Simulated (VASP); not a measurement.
**EuSi2 (space group P6/mmm): computed properties**

Calculation: PBEsol GGA, VASP's PBE PAW potentials (set 64) (plane waves; VASP).

```
Property                                                                                  Value
----------------------------------  -----------------------------------------------------------
space group                                                                        P6/mmm (191)
cell                                a = b = 4.0479 Å, c = 4.2574 Å, α = β = 90.00°, γ = 120.00°
volume per atom                                                                   20.14 Å³/atom
band gap (over mesh and band path)                     none (metal, semimetal or under 0.01 eV)
density                                                                              5.72 g/cm³
optical Γ-point spectrum                                       52, 174 (×2), 207, 393 (×2) cm⁻¹
C11                                                                                    92.6 GPa
C12                                                                                     109 GPa
C13                                                                                    33.6 GPa
C33                                                                                    61.0 GPa
C44                                                                                    64.2 GPa
C66                                                                                    -8.3 GPa
```

```cif
data_EuSi2
_chemical_formula_sum 'Si2 Eu1'
_space_group_name_H-M_alt 'P 1'
_space_group_IT_number 1
_cell_length_a 4.04787
_cell_length_b 4.04787
_cell_length_c 4.25739
_cell_angle_alpha 90.000
_cell_angle_beta 90.000
_cell_angle_gamma 120.000
loop_
_space_group_symop_operation_xyz
  'x, y, z'
loop_
_atom_site_label
_atom_site_type_symbol
_atom_site_fract_x
_atom_site_fract_y
_atom_site_fract_z
_atom_site_occupancy
Si1 Si 0.33333 0.66667 0.50000 1
Si2 Si 0.66667 0.33333 0.50000 1
Eu1 Eu 0.00000 0.00000 0.00000 1
```

The 4f electrons are frozen in the core of the lanthanide potential, so 4f levels, which can set the real gap, and their magnetism are missing. Finite-difference elastic constants of metals are sensitive to mesh and smearing; shear constants can be off by tens of GPa. The negative C66 (C11 below C12) means that the cell as computed is elastically unstable against in-plane shear, though the value is small enough that its sign is uncertain.

The structure comes from a measured EuSi2 entry (P6/mmm) of the Crystallography Open Database, whose conditions weren't checked. It was relaxed first, which changed the volume by -5 %. Symmetry was kept, so distortions that lower it aren't found.
